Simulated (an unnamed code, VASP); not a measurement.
# Cross-check of WSeS between VASP and the unnamed code, part 2 of 2

Aim: how closely do two programs agree when they are given the same cell, functional and k mesh? The structure shown is the start of the unnamed-code relaxation below; VASP solves that cell, so the two are compared at the walk's first step.

VASP 6.6.1 and the unnamed code.

So far. Step 4 (Differences): The forces differ by 6.6 meV/Å r.m.s., which is 6.2 % of the r.m.s. force of 0.107 eV/Å (both taken over all components). Where the cell holds vacuum, a pressure given here is an average over it and none of the material.

**6. VASP: single point, PBEsol, start cell, pair 2**

Level of this step: PBEsol, no spin polarisation; plane waves and PAW (W, S, Se) (VASP).

The same cell, functional and mesh now go to VASP, with its own data sets.

INCAR

```
SYSTEM = WSeS
PREC = Accurate
ENCUT = 520
EDIFF = 1E-06
NELM = 120
ISMEAR = 0
SIGMA = 0.01
LREAL = .FALSE.
ALGO = Normal
GGA = PS
NBANDS = 15
LASPH = .TRUE.
LORBIT = 11
LWAVE = .FALSE.
LCHARG = .FALSE.
ISIF = 2
LDIPOL = .TRUE.
IDIPOL = 3
DIPOL = 0.5 0.5 0.328
LVHAR = .TRUE.
GGA_COMPAT = .FALSE.
EFERMI = MIDGAP
NELMDL = -8
KPAR = 2
```

POSCAR

```
WSeS
1.0
    3.1107863319      0.0000000000      0.0000000000
   -1.5553931659      2.7773401950      0.0000000000
    0.0000000000      0.0000000000     30.4000000000
W S Se
1 1 1
Direct
    0.3342012266      0.6684024533      0.3297512500
    0.6661604151      0.3323208304      0.3805835526
    0.6663047979      0.3326095959      0.2732178289
```

KPOINTS

```
Automatic mesh
0
Gamma
12 12 1
0 0 0
```

Potentials, in the order of the species: W, S and Se (PBE family, release 64).

Command:

```
> mpirun -np 2 vasp_std
```

Numbers of over 12 decimals in the logs are rounded to 6 here.

What it wrote:

```text
[banner, memory and clock lines left out]
running    2 mpi-ranks, on    1 nodes
[...]
[... a notice as in an earlier step ...]

 LDA part: xc-table for (Slater+PW92), standard interpolation
 POSCAR, INCAR and KPOINTS ok, starting setup
[...]
entering main loop
       N       E                     dE             d eps       ncg     rms          rms(c)
DAV:   1     0.139983646992E+03    0.13998E+03   -0.57340E+03  1290   0.849E+02
DAV:   2    -0.802624097347E+01   -0.14801E+03   -0.13645E+03  2273   0.161E+02
DAV:   3    -0.250438434323E+02   -0.17018E+02   -0.16884E+02  1766   0.697E+01
DAV:   4    -0.253868947499E+02   -0.34305E+00   -0.34103E+00  1726   0.124E+01
[...]
DAV:  25    -0.242395277138E+02   -0.31213E-05   -0.68133E-08  1268   0.761E-04    0.344E-04
DAV:  26    -0.242395301211E+02   -0.24073E-05   -0.69771E-08  1219   0.881E-04    0.204E-04
DAV:  27    -0.242395310395E+02   -0.91844E-06   -0.15814E-08  1205   0.501E-04
   1 F= -.24239531E+02 E0= -.24239531E+02  d E =0.000000E+00
```

From OUTCAR (step 6):

```text
  Total        2.6790174      0.4352223      0.3490187      0.0000000     -0.0090681     -0.0000000
  in kB       16.3423033      2.6549042      2.1290527      0.0000000     -0.0553164     -0.0000000
  external PRESSURE =       7.0420867 kB  Pullay stress =       0.0000000 kB

 POSITION                                       TOTAL-FORCE (eV/Angst)
 -----------------------------------------------------------------------------------
     -0.00000      1.85638     10.02444         0.000000      0.083626      0.011282
      1.55539      0.92297     11.56974        -0.000000     -0.046823      0.105988
      1.55539      0.92377      8.30582        -0.000000     -0.036803     -0.117270
 -----------------------------------------------------------------------------------
    total drift:                                0.000000     -0.000078     -0.000006

  FREE ENERGIE OF THE ION-ELECTRON SYSTEM (eV)
  ---------------------------------------------------
  free  energy   TOTEN  =       -24.2395310395 eV

  energy  without entropy=      -24.2395310395  energy(sigma->0) =      -24.23953104

[... 3 further parts left out ...]
[key lines of the parts left out:]
E-fermi :  -2.2301
```

The run ends at a pressure of 0.70 GPa, with forces up to 0.12 eV/Å.

**7. Side by side**

What differs besides the data sets and the points named for the pairs above, as far as they apply: the data sets hold 36 valence electrons in the unnamed code (on its PAW soft_1 files) and 18 in VASP. Total energies have different zeros and are not compared.

Forces (eV/Å; atoms numbered as in POSCAR):

| atom | unnamed code x, y, z | VASP x, y, z |
| --- | --- | --- |
| W1 | 0.000, 0.080, -0.002 | 0.000, 0.084, 0.011 |
| S2 | 0.000, -0.045, 0.121 | 0.000, -0.047, 0.106 |
| Se3 | 0.000, -0.035, -0.119 | 0.000, -0.037, -0.117 |

The forces differ by 6.8 meV/Å r.m.s., which is 10.8 % of the r.m.s. force of 0.063 eV/Å (both taken over all components). Where the cell holds vacuum, a pressure given here is an average over it and none of the material.

**8. The unnamed code: relaxation, PBEsol**

The two programs are compared at the cell with which this relaxation starts, whose forces are those of its first step.

The structure compared here is the start of the unnamed-code relaxation; VASP solves that cell, so the two are compared at the walk's first step.

input.yaml

```yaml
crystal:
  lattice:
    - [3.2069962185, 0.0, 0.0]
    - [-1.6034981092, 2.888433803, 0.0]
    - [0.0, 0.0, 30.4]
  atoms:
    - { symbol: W, position: [0.3345150415, 0.6690300829, 0.3297427527] }
    - { symbol: S, position: [0.6659831381, 0.3319662762, 0.3795967241] }
    - { symbol: Se, position: [0.6661684871, 0.3323369742, 0.2742131547] }
  periodic: [true, true, false]
kpoints:
  mp_grid: { grid: [12, 12, 1] }
hamiltonian:
  xc: pbesol
  pseudopotentials: { kind: paw, paw: { folder: soft_1 }, xc_functional: pbe }
scf:
  occupations: { method: fixed }
output:
  forces: true
  stress: true
  eigenvalues: true
relax:
  adjacent_minimum: "off"
  f_tol: 0.001
  max_steps: 60
```

Command:

```
> dft run input.yaml --threads 4 --pin off --max-ram 16384MiB --backend cpu --events-out ev --progress --plain --runs-dir out
```

What it wrote:

```text
[...]
Crystal: 3 atoms, lattice volume = 281.601 Å³
Basis set: ecut = 420 eV, 5601 PW (Γ), exchange–correlation on 48×48×432 points (8 copies of the dense FFT grid, shifted against one another)
Bands: 22, of which v1, the nominal top of the filled ones, is band 18 counted from 1 (17 counted from 0)
Symmetry: 2 space group operations
[...]
--- Relaxed structure (5 steps of the walk, 4 accepted, 0 SCFs on fresh bases) ---
  F+E_penalty+E_count = -16568.82945728 eV   max|allowed force component| = 1.820e-5 eV/Å
  cell:  # Å, volume = 281.6012 Å³
    - [3.2069962185, -2.7757249511703825e-11, 0.0]
    - [-1.603498109225, 2.888434, 0.0]
    - [0.0, 0.0, 30.4]
  atoms:
    - { symbol: W, position: [0.334853, 0.669707, 0.329743] }
    - { symbol: S, position: [0.665784, 0.331569, 0.379402] }
    - { symbol: Se, position: [0.666029, 0.332058, 0.274407] }
[key lines of the parts left out:]
SCF converged after 5 iterations
Free energy (F): -16568.829457 eV
Fermi energy:    -5.445920 eV
P = ½ c Tr σ = -2.9628 N/m
```

Run time: 42 s. Hardware: 4 threads of Arm Neoverse V1, shared host; peak memory 0.71 GiB.

**9. VASP: single point, PBEsol, start cell, pair 3**

The same cell, functional and mesh now go to VASP, with its own data sets.

INCAR is that of step 6.

POSCAR

```
WSeS
1.0
    3.2069962185      0.0000000000      0.0000000000
   -1.6034981092      2.8884338030      0.0000000000
    0.0000000000      0.0000000000     30.4000000000
W S Se
1 1 1
Direct
    0.3345150230      0.6690300460      0.3297427632
    0.6659832050      0.3319664100      0.3795967105
    0.6661684264      0.3323368529      0.2742131579
```

KPOINTS is that of step 6.

Command:

```
> mpirun -np 2 vasp_std
```

What it wrote:

```text
[... set-up lines as in an earlier step ...]
 entering main loop
       N       E                     dE             d eps       ncg     rms          rms(c)
DAV:   1     0.136343937799E+03    0.13634E+03   -0.56281E+03  1290   0.839E+02
DAV:   2    -0.763973959807E+01   -0.14398E+03   -0.13355E+03  2267   0.155E+02
DAV:   3    -0.251219880578E+02   -0.17482E+02   -0.17362E+02  1815   0.696E+01
DAV:   4    -0.254750079058E+02   -0.35302E+00   -0.35133E+00  1713   0.125E+01
[...]
DAV:  25    -0.242142351973E+02   -0.34273E-05   -0.99695E-08  1275   0.961E-04    0.291E-04
DAV:  26    -0.242142362467E+02   -0.10494E-05   -0.18033E-08  1296   0.520E-04    0.248E-04
DAV:  27    -0.242142365863E+02   -0.33964E-06   -0.34711E-09  1359   0.226E-04
   1 F= -.24214237E+02 E0= -.24214237E+02  d E =0.000000E+00
```

OUTCAR, selected parts (step 9):

```text
  Total       -0.8123047     -3.1539951     -0.4529687     -0.0000000     -0.0037068     -0.0000000
  in kB       -4.6216290    -17.9447388     -2.5771775     -0.0000000     -0.0210900     -0.0000000
  external PRESSURE =      -8.3811818 kB  Pullay stress =       0.0000000 kB

 POSITION                                       TOTAL-FORCE (eV/Angst)
 -----------------------------------------------------------------------------------
      0.00000      1.93245     10.02418         0.000000      0.051144      0.014437
      1.60350      0.95886     11.53974        -0.000000     -0.028139     -0.143575
      1.60350      0.95993      8.33608        -0.000000     -0.023005      0.129138
 -----------------------------------------------------------------------------------
    total drift:                               -0.000000     -0.000112      0.000057

  FREE ENERGIE OF THE ION-ELECTRON SYSTEM (eV)
  ---------------------------------------------------
  free  energy   TOTEN  =       -24.2142365863 eV

  energy  without entropy=      -24.2142365863  energy(sigma->0) =      -24.21423659

[... 1 part as in an earlier step ...]

[... 2 further parts left out ...]
[key lines of the parts left out:]
E-fermi :  -2.5393
```

The run ends at a pressure of -0.84 GPa, with forces up to 0.15 eV/Å.

**10. Differences**

What differs besides the data sets and the points named for the pairs above, as far as they apply: the data sets hold 36 valence electrons in the unnamed code (on its PAW soft_1 files) and 18 in VASP. Total energies have different zeros and are not compared.

Forces (eV/Å; atoms numbered as in POSCAR):

```
atom        unnamed x, y, z           VASP x, y, z
  W1    0.000, 0.049, 0.004    0.000, 0.051, 0.014
  S2  0.000, -0.027, -0.110  0.000, -0.028, -0.144
 Se3   0.000, -0.022, 0.106   0.000, -0.023, 0.129
```

The forces differ by 14 meV/Å r.m.s., which is 20.8 % of the r.m.s. force of 0.068 eV/Å (both taken over all components). Where the cell holds vacuum, a pressure given here is an average over it and none of the material.

**11. What the set-up changes**

Further runs change the set-up of one program: the unnamed code's method, potentials or start, or VASP's data sets, cutoff or form of LDA. The table gives that difference for each run.

```
                                                             run  r.m.s. force difference (meV/Å)
                                                        as above                               14
VASP with the data sets W, S and Se_sv_GW and a cutoff of 620 eV                               30
```

**12. Results**

* r.m.s. force difference (single point, PBEsol, start cell, pair 1): 6.6 meV/Å
* r.m.s. force difference (single point, PBEsol, start cell, pair 2): 6.8 meV/Å
* r.m.s. force difference (single point, PBEsol, start cell, pair 3): 14 meV/Å

**Reading.** The r.m.s. force difference is 14 meV/Å (single point, PBEsol, start cell, pair 3), beyond the 12 meV/Å picked in this series as the mark of a large difference. The data sets hold unlike numbers of valence electrons (36 in the unnamed code and 18 in VASP), so part of the differences may come from the potentials. Single point, PBEsol, start cell, pair 3, VASP with the data sets W, S and Se_sv_GW and a cutoff of 620 eV: r.m.s. force difference goes from 14 to 30 meV/Å. 13 further pairs of this series are not shown here. Such differences can come from data sets, numerical settings and the points named under the comparisons, not from the functional's error against experiment.

[Lines on the potential files, build, host, timing and source positions are cut from VASP's logs without a mark.]

[Logs are printed without paths, hosts, clocks, repeated set-up lines and the standing remarks that a program may print on its own settings, such as how far it seeks lower states.]

[Hosts, paths, dates, database ids (printed as entryN), source tags and the programs' standing remarks are cut or masked in the printed files.]

[VASP runs that did not converge can be left out without a line of their own.]
